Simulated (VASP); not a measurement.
Method: PBE GGA, VASP's PBE PAW potentials (set 64) (plane waves; VASP 6.6.1).

VASP ran on this input.

**INCAR**
```
SYSTEM = MnSi
PREC = Accurate; ENCUT = 300; LREAL = F
LASPH = T
EDIFF = 1E-6; NELM = 100; ALGO = Normal
LMAXMIX = 4
ISMEAR = 0; SIGMA = 0.136
GGA = PE
ISPIN = 2
ISIF = 2
LWAVE = F; LCHARG = F; LORBIT = 11
```

POSCAR:
```
MnSi
1
    4.4842500000     0.0000000000     0.0000000000
    0.0000000000     4.4842500000     0.0000000000
    0.0000000000     0.0000000000     4.4842500000
Mn Si
4 4
Direct
  0.3635400000   0.1364600000   0.8635400000
  0.1364600000   0.8635400000   0.3635400000
  0.8635400000   0.3635400000   0.1364600000
  0.6364600000   0.6364600000   0.6364600000
  0.6542200000   0.8457800000   0.1542200000
  0.8457800000   0.1542200000   0.6542200000
  0.1542200000   0.6542200000   0.8457800000
  0.3457800000   0.3457800000   0.3457800000
```

### KPOINTS
```
Automatic mesh
0
Gamma
8 8 8
0 0 0
```

POTCAR, in this order: Mn_pv Si (PBE.64 set). Program: vasp_std. The INCAR's line for the spin-polarised start is left out here.

At this cut-off the stress carries a Pulay error, which pulls relaxed volumes low. The run has a spin-polarised start. Other spin orders were not tried in this run.

Q: What does the run give for the energy per atom (σ→0), cell moment, pressure, largest force, band gap (on the k-mesh)?

A: 
- energy per atom (σ→0) = -7672 meV/atom
- cell moment = 3.78 μB
- band gap (on the k-mesh) = none (metal, semimetal or under 0.01 eV)
- pressure = 4.21 GPa
- largest force = 0.105 eV/Å

**OSZICAR**
```
...
DAV:   9    -0.613959041711E+02    0.27152E-01   -0.21710E-01  9976   0.314E+00    0.158E+00
DAV:  10    -0.613972378862E+02   -0.13337E-02   -0.12555E-02  9504   0.771E-01    0.690E-01
DAV:  11    -0.613969378517E+02    0.30003E-03   -0.50359E-03  9832   0.343E-01    0.193E-01
DAV:  12    -0.613970248110E+02   -0.86959E-04   -0.48318E-04  9632   0.156E-01    0.103E-01
DAV:  13    -0.613970588468E+02   -0.34036E-04   -0.59221E-05  9744   0.557E-02    0.368E-02
DAV:  14    -0.613970638363E+02   -0.49895E-05   -0.90030E-06  9176   0.204E-02    0.142E-02
DAV:  15    -0.613970628416E+02    0.99476E-06   -0.23998E-06  7192   0.109E-02
   1 F= -.61397063E+02 E0= -.61376102E+02  d E =-.419209E-01  mag=     3.7822
```

The structure comes from a computed database's MnSi entry; how it stands against other phases isn't given here. The cell was not relaxed at this level.
